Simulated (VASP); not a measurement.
# AlN (F-43m): a series in a change of volume

Strain engineering needs slopes: what does a change of volume do to the lattice and the band edges of AlN?

Method: LDA; plane waves and PAW (Al, N); cell typed or built by script, in the first sound run; inputs show where later runs differ, in VASP 6.6.1.

### 1. The starting structure

It takes space group F-43m (No. 216, cubic). The conventional cell has a = 4.380 Å, b = 4.380 Å, c = 4.380 Å, α = 90.00°, β = 90.00°, γ = 90.00°. Al has 4 N at 1.90 Å nearest. Nearest to N lie 4 Al at 1.90 Å. Farther neighbours and most contacts between anions are not listed.

### 2. Relax the crystal, LDA

The series starts from the cell that this level prefers, so that zero strain is near zero stress.

This step took 2 runs in a row; the last is shown.

Level: LDA; plane waves and PAW (Al, N); cell typed or built by script.

Contents of INCAR:

```
SYSTEM = AlN
PREC = Accurate
ENCUT = 600
EDIFF = 1E-07
NELM = 120
ISMEAR = 0
SIGMA = 0.02
LREAL = .FALSE.
ALGO = Normal
GGA = CA
NBANDS = 10
LASPH = .TRUE.
LORBIT = 11
LWAVE = .FALSE.
LCHARG = .FALSE.
KPAR = 12
IBRION = 2
NSW = 40
ISIF = 3
EDIFFG = -0.005
POTIM = 0.4
```

Contents of POSCAR:

```
AlN
1.0
    0.0000000000      2.1729629977      2.1729629977
    2.1729629977      0.0000000000      2.1729629977
    2.1729629977      2.1729629977      0.0000000000
Al N
1 1
Direct
    0.0000000000      0.0000000000      0.0000000000
    0.2500000000      0.2500000000      0.2500000000
```

Contents of KPOINTS:

```
Automatic mesh
0
Gamma
12 12 12
0 0 0
```

The projector-augmented-wave data sets are Al and N (LDA family, release 64).

Launch:

```
$ mpirun -np 12 vasp_std
```

The log of the run:

```text
[banner, memory and clock lines left out]
running   12 mpi-ranks, on    1 nodes
[...]
|                                                                             |
|           W    W    AA    RRRRR   N    N  II  N    N   GGGG   !!!           |
|           W    W   A  A   R    R  NN   N  II  NN   N  G    G  !!!           |
|           W    W  A    A  R    R  N N  N  II  N N  N  G       !!!           |
|           W WW W  AAAAAA  RRRRR   N  N N  II  N  N N  G  GGG   !            |
|           WW  WW  A    A  R   R   N   NN  II  N   NN  G    G                |
|           W    W  A    A  R    R  N    N  II  N    N   GGGG   !!!           |
|                                                                             |
|     For optimal performance we recommend to set                             |
|       NCORE = 2 up to number-of-cores-per-socket                            |
|     NCORE specifies how many cores store one orbital (NPAR=cpu/NCORE).      |
|     This setting can greatly improve the performance of VASP for DFT.       |
[...]
|     Unfortunately you need to use the default for GW and RPA                |
|     calculations (for HF NCORE is supported but not extensively tested      |
|     yet).                                                                   |
|                                                                             |

 LDA part: xc-table for (Slater(with rela. corr.)+CA(PZ))
 , standard interpolation
 POSCAR, INCAR and KPOINTS ok, starting setup
[...]
entering main loop
       N       E                     dE             d eps       ncg     rms          rms(c)
DAV:   1     0.121295161562E+02    0.12130E+02   -0.44324E+03  1456   0.769E+02
DAV:   2    -0.180827623717E+02   -0.30212E+02   -0.29360E+02  1794   0.139E+02
DAV:   3    -0.189339140754E+02   -0.85115E+00   -0.85003E+00  1774   0.232E+01
DAV:   4    -0.189373993829E+02   -0.34853E-02   -0.34851E-02  1628   0.172E+00
[...]
DAV:  10    -0.163761952242E+02   -0.19680E-04   -0.63420E-05  1566   0.609E-02    0.412E-02
DAV:  11    -0.163761938755E+02    0.13486E-05   -0.13174E-06  1622   0.881E-03    0.811E-03
DAV:  12    -0.163761938750E+02    0.57253E-09   -0.33902E-08   886   0.159E-03
   1 F= -.16376194E+02 E0= -.16376194E+02  d E =-.163762E+02
[...]
reached required accuracy - stopping structural energy minimisation
```

It took 1.8 s on 12 MPI ranks of Intel Xeon 6975P-C (Granite Rapids), shared host; peak memory 1.7 GiB; 15 s of CPU time.

Lines that name or quote the potential files are left out of all logs, and their timing lines are given in words.

Parts of OUTCAR (step 2):

```text
  Total        0.0012619      0.0012619      0.0012619      0.0000000      0.0000000      0.0000000
  in kB        0.0985223      0.0985223      0.0985223      0.0000000      0.0000000      0.0000000
  external PRESSURE =       0.0985223 kB  Pullay stress =       0.0000000 kB

 POSITION                                       TOTAL-FORCE (eV/Angst)
 -----------------------------------------------------------------------------------
      0.00000      0.00000      0.00000        -0.000000      0.000000     -0.000000
      1.08648      1.08648      1.08648         0.000000     -0.000000      0.000000
 -----------------------------------------------------------------------------------
    total drift:                               -0.000000     -0.000000     -0.000000

  FREE ENERGIE OF THE ION-ELECTRON SYSTEM (eV)
  ---------------------------------------------------
  free  energy   TOTEN  =       -16.3761938750 eV

  energy  without entropy=      -16.3761938750  energy(sigma->0) =      -16.37619387

 reached required accuracy - stopping structural energy minimisation

[... 3 further parts left out ...]
[key lines of the parts left out:]
E-fermi :   6.0464
```

This run gave:

* energy(sigma→0) of the program: -16.3762 eV
* stress, compression positive: xx, yy, zz 0.01, 0.01, 0.01 GPa
* volume: 20.520 Å³
* ionic steps: 1

### 3. Relax at fixed volume, LDA

One member in full: the volume is scaled by 0.955, and the cell is held.

Level: LDA; plane waves and PAW (Al, N); cell typed or built by script.

Edit INCAR of step 2 so:

```diff
@@ -15,7 +15,8 @@
 LCHARG = .FALSE.
-KPAR = 12
+KPAR = 3
 IBRION = 2
 NSW = 40
-ISIF = 3
-EDIFFG = -0.005
+ISIF = 2
+EDIFFG = -0.004
 POTIM = 0.4
+MAXMIX = 40
```

Contents of POSCAR:

```
AlN
1.0
    0.0000000000      2.1398670339      2.1398670339
    2.1398670339      0.0000000000      2.1398670339
    2.1398670339      2.1398670339      0.0000000000
Al N
1 1
Direct
    0.0000000000      0.0000000000      0.0000000000
    0.2500000000      0.2500000000      0.2500000000
```

KPOINTS is that of step 2.

Launch:

```
$ mpirun -np 3 vasp_std
```

The log of the run:

```text
[banner, memory and clock lines left out]
running    3 mpi-ranks, on    1 nodes
[...]
LDA part: xc-table for (Slater(with rela. corr.)+CA(PZ))
 , standard interpolation
 POSCAR, INCAR and KPOINTS ok, starting setup
[...]
entering main loop
       N       E                     dE             d eps       ncg     rms          rms(c)
DAV:   1     0.125564347533E+02    0.12556E+02   -0.43835E+03  1472   0.762E+02
DAV:   2    -0.180766202389E+02   -0.30633E+02   -0.29225E+02  1790   0.143E+02
DAV:   3    -0.190104611488E+02   -0.93384E+00   -0.93257E+00  1728   0.236E+01
DAV:   4    -0.190141547171E+02   -0.36936E-02   -0.36934E-02  1628   0.180E+00
[...]
DAV:  10    -0.163454976666E+02   -0.20366E-04   -0.45539E-05  1564   0.506E-02    0.377E-02
DAV:  11    -0.163454968354E+02    0.83122E-06   -0.12230E-06  1606   0.727E-03    0.607E-03
DAV:  12    -0.163454968471E+02   -0.11734E-07   -0.38552E-08   896   0.168E-03
   1 F= -.16345497E+02 E0= -.16345497E+02  d E =-.163455E+02
[...]
reached required accuracy - stopping structural energy minimisation
```

Run time: 2 s. Hardware: 3 MPI ranks; peak memory 0.35 GiB; 4.6 s of CPU time.

From OUTCAR (step 3):

```text
  Total        1.3053445      1.3053445      1.3053445      0.0000000     -0.0000000      0.0000000
  in kB      106.7198894    106.7198894    106.7198894      0.0000000     -0.0000000      0.0000000
  external PRESSURE =     106.7198894 kB  Pullay stress =       0.0000000 kB

 POSITION                                       TOTAL-FORCE (eV/Angst)
 -----------------------------------------------------------------------------------
      0.00000      0.00000      0.00000        -0.000000     -0.000000     -0.000000
      1.06993      1.06993      1.06993         0.000000      0.000000      0.000000
 -----------------------------------------------------------------------------------
    total drift:                               -0.000000     -0.000000     -0.000000

  FREE ENERGIE OF THE ION-ELECTRON SYSTEM (eV)
  ---------------------------------------------------
  free  energy   TOTEN  =       -16.3454968471 eV

  energy  without entropy=      -16.3454968471  energy(sigma->0) =      -16.34549685

[... 2 parts as in an earlier step ...]

[... 2 further parts left out ...]
[key lines of the parts left out:]
E-fermi :   6.4683
```

Read from the output:

- energy(sigma→0) of the program: -16.3455 eV
- stress, compression positive: xx, yy, zz 10.67, 10.67, 10.67 GPa
- ionic steps: 1

### 4. Band edges, TB-mBJ with spin-orbit coupling

Short lines in KPOINTS_OPT sample the zone centre along and across the axis, for masses, and the other valleys.

Level: TB-mBJ, spin-orbit coupling; plane waves and PAW (Al, N); cell typed or built by script.

Contents of INCAR:

```
SYSTEM = AlN
PREC = Accurate
ENCUT = 600
EDIFF = 1E-06
NELM = 150
ISMEAR = 0
SIGMA = 0.02
LREAL = .FALSE.
ALGO = Normal
METAGGA = MBJ
LASPH = .TRUE.
LNONCOLLINEAR = .TRUE.
MAGMOM = 0 0 0 0 0 0
NBANDS = 18
GGA_COMPAT = .FALSE.
LSORBIT = .TRUE.
LWAVE = .FALSE.
LCHARG = .FALSE.
KPAR = 3
```

POSCAR is that of step 3.

Contents of KPOINTS:

```
Automatic mesh
0
Gamma
9 9 9
0 0 0
```

Contents of KPOINTS_OPT:

```
Line mode
6
Line-mode
Reciprocal
  0.00000000   0.00000000   0.00000000
  0.01702852   0.01702852   0.00000000

  0.00000000   0.00000000   0.00000000
 -0.00000000  -0.01702852  -0.01702852

  0.31000000   0.31000000   0.00000000
  0.50000000   0.50000000   0.00000000

  0.00000000   0.31000000   0.31000000
  0.00000000   0.50000000   0.50000000

  0.45000000   0.45000000   0.45000000
  0.50000000   0.50000000   0.50000000

  0.45000000   0.00000000   0.00000000
  0.50000000   0.00000000   0.00000000

  0.42500000   0.42500000   0.00000000
  0.42500000   0.44202852   0.01702852

  0.50000000   0.50000000   0.50000000
  0.48795902   0.51204098   0.50000000
```

Launch:

```
$ mpirun -np 3 vasp_ncl
```

The log of the run:

```text
[banner, memory and clock lines left out]
running    3 mpi-ranks, on    1 nodes
[...]
|                                                                             |
|               ----> ADVICE to this user running VASP <----                  |
|                                                                             |
|     You enforced a specific xc type in the INCAR file but a different       |
|     [... a line on the potential file left out ...]
|     I HOPE YOU KNOW WHAT YOU ARE DOING!                                     |
|                                                                             |

 LDA part: xc-table for (None), standard interpolation
 POSCAR, INCAR and KPOINTS ok, starting setup
[...]
entering main loop
       N       E                     dE             d eps       ncg     rms          rms(c)
DAV:   1     0.185313171729E+02    0.18531E+02   -0.39372E+03  1996   0.882E+02
DAV:   2    -0.208247156182E+02   -0.39356E+02   -0.36280E+02  2636   0.187E+02
DAV:   3    -0.225194960495E+02   -0.16948E+01   -0.16851E+01  2298   0.359E+01
DAV:   4    -0.225274405214E+02   -0.79445E-02   -0.79434E-02  2170   0.293E+00
[...]
DAV:  53    -0.166663255387E+02   -0.38657E-05   -0.80188E-12  1022   0.299E-05    0.490E-06
DAV:  54    -0.166663271816E+02   -0.16429E-05   -0.26937E-12  1022   0.148E-05    0.378E-06
DAV:  55    -0.166663279298E+02   -0.74820E-06   -0.69159E-13  1022   0.671E-06
   1 F= -.16666328E+02 E0= -.16666328E+02  d E =-.388838E-30  mag=    -0.0000    -0.0000    -0.0000
 Start KPOINTS_OPT (optional k-point list driver)
k-point batch [1-48\48]
       N       E                     dE             ncg
DAV:   1     0.254122100735E+04   -0.97074E+04     1736
DAV:   2     0.729153299186E+03   -0.18121E+04     2322
DAV:   3     0.661478923172E+03   -0.67674E+02     1996
DAV:   4     0.661107742699E+03   -0.37118E+00     1860
DAV:   5     0.661104050449E+03   -0.36922E-02     1992
DAV:   6     0.661103994482E+03   -0.55967E-04     1888
DAV:   7     0.661103993517E+03   -0.96535E-06     1676
```

Run time: 47 s. Hardware: 3 MPI ranks; peak memory 0.79 GiB.

OUTCAR, selected parts (step 4):

```text
  LATTYP: Found a face centered cubic cell.
 ALAT       =     4.2797340678

 Subroutine GETGRP returns: Found 24 space group operations
 (whereof 24 operations were pure point group operations)

The static configuration has the point symmetry T_d .

 Found     55 irreducible k-points:

   k-points           NKPTS =     55   k-points in BZ     NKDIM =     55   number of bands    NBANDS=     18

   dimension x,y,z NGX =    24 NGY =   24 NGZ =   24
   dimension x,y,z NGXF=    48 NGYF=   48 NGZF=   48

   ENCUT  =  600.0 eV  44.10 Ry    6.64 a.u.   6.04  6.04  6.04*2*pi/ulx,y,z

   NELECT =       8.0000    total number of electrons

 E-fermi :   6.7846

 k-point     1 :       0.0000    0.0000    0.0000
  band No.  band energies     occupation
    ...
      4       6.6121      1.00000
      5       6.6302      1.00000
      6       6.6302      1.00000
      7       6.6302      1.00000
      8       6.6302      1.00000
      9      12.5140      0.00000
     10      12.5140      0.00000
     11      20.8870      0.00000
     12      20.8870      0.00000
     13      20.9360      0.00000
    ...

 k-point     2 :       0.1111    0.0000    0.0000
  band No.  band energies     occupation
    ...
      4       5.7380      1.00000
      5       6.5527      1.00000
      6       6.5527      1.00000
      7       6.5650      1.00000
      8       6.5650      1.00000
      9      13.2416      0.00000
     10      13.2416      0.00000
     11      20.4919      0.00000
     12      20.4919      0.00000
     13      21.1038      0.00000
    ...

  Total       22.8066923     22.8066923     22.8066923      0.0000000      0.0000000      0.0000000
  in kB     1864.5864537   1864.5864537   1864.5864537      0.0000000      0.0000000      0.0000000
  external PRESSURE =    1864.5864537 kB  Pullay stress =       0.0000000 kB

 POSITION                                       TOTAL-FORCE (eV/Angst)
 -----------------------------------------------------------------------------------
      0.00000      0.00000      0.00000        -0.000000     -0.000000     -0.000000
      1.06993      1.06993      1.06993         0.000000      0.000000      0.000000
 -----------------------------------------------------------------------------------
    total drift:                               -0.000001     -0.000001     -0.000001

  FREE ENERGIE OF THE ION-ELECTRON SYSTEM (eV)
  ---------------------------------------------------
  free  energy   TOTEN  =       -16.6663279298 eV

  energy  without entropy=      -16.6663279298  energy(sigma->0) =      -16.66632793

 Spin-Orbit-Coupling matrix elements
 Ion:    1  E_soc:     -0.0000913
 Ion:    2  E_soc:     -0.0000472

[... 1 part as in an earlier step ...]

[... 7 further parts left out ...]
```

### 5. Band edges, r2SCAN with spin-orbit coupling

Short lines in KPOINTS_OPT sample the zone centre along and across the axis, for masses, and the other valleys.

Level: r2SCAN, spin-orbit coupling; plane waves and PAW (Al, N); cell typed or built by script.

Edit INCAR of step 4 so:

```diff
@@ -4,3 +4,3 @@
 EDIFF = 1E-06
-NELM = 150
+NELM = 100
 ISMEAR = 0
@@ -9,3 +9,3 @@
 ALGO = Normal
-METAGGA = MBJ
+METAGGA = R2SCAN
 LASPH = .TRUE.
```

POSCAR is that of step 4.

KPOINTS is that of step 4.

KPOINTS_OPT is that of step 4.

Launch:

```
$ mpirun -np 3 vasp_ncl
```

The log of the run:

```text
[banner, memory and clock lines left out]
running    3 mpi-ranks, on    1 nodes
[...]
[... a notice as in an earlier step ...]

 LDA part: xc-table for (None), standard interpolation
 POSCAR, INCAR and KPOINTS ok, starting setup
[...]
entering main loop
       N       E                     dE             d eps       ncg     rms          rms(c)
DAV:   1    -0.209657419104E+02   -0.20966E+02   -0.40186E+03  1996   0.907E+02
DAV:   2    -0.607290516879E+02   -0.39763E+02   -0.36619E+02  2652   0.191E+02
DAV:   3    -0.624596764443E+02   -0.17306E+01   -0.17205E+01  2390   0.366E+01
DAV:   4    -0.624695435285E+02   -0.98671E-02   -0.98659E-02  2162   0.334E+00
[...]
DAV:  13    -0.579680348230E+02   -0.40098E-05   -0.26011E-07  1486   0.733E-03    0.734E-03
DAV:  14    -0.579680360127E+02   -0.11897E-05   -0.19168E-07  1036   0.527E-03    0.155E-04
DAV:  15    -0.579680358311E+02    0.18155E-06   -0.14706E-08  1032   0.126E-03
   1 F= -.57968036E+02 E0= -.57968036E+02  d E =-.256753E-30  mag=    -0.0000    -0.0000    -0.0000
 Start KPOINTS_OPT (optional k-point list driver)
k-point batch [1-48\48]
       N       E                     dE             ncg
DAV:   1     0.237759338327E+04   -0.98710E+04     1736
DAV:   2     0.563625678713E+03   -0.18140E+04     2378
DAV:   3     0.491369662506E+03   -0.72256E+02     2018
DAV:   4     0.490932922071E+03   -0.43674E+00     1874
DAV:   5     0.490927697305E+03   -0.52248E-02     2006
DAV:   6     0.490927603184E+03   -0.94121E-04     1894
DAV:   7     0.490927601239E+03   -0.19447E-05     1772
DAV:   8     0.490927601095E+03   -0.14417E-06     1138
```

Wall time 41 s (3 MPI ranks); peak memory 0.73 GiB.

[end of part 1 of 2]

[Lines on the potential files, build, host, timing and source positions are cut from VASP's logs without a mark.]

[Logs are printed without paths, hosts, clocks, repeated set-up lines and the standing remarks that a program may print on its own settings, such as how far it seeks lower states.]

[Hosts, paths, dates, database ids (printed as entryN), source tags and the programs' standing remarks are cut or masked in the printed files.]

[In band tables of VASP the shares of atoms and orbitals are scaled to a sum of 1 inside the atoms' spheres.]
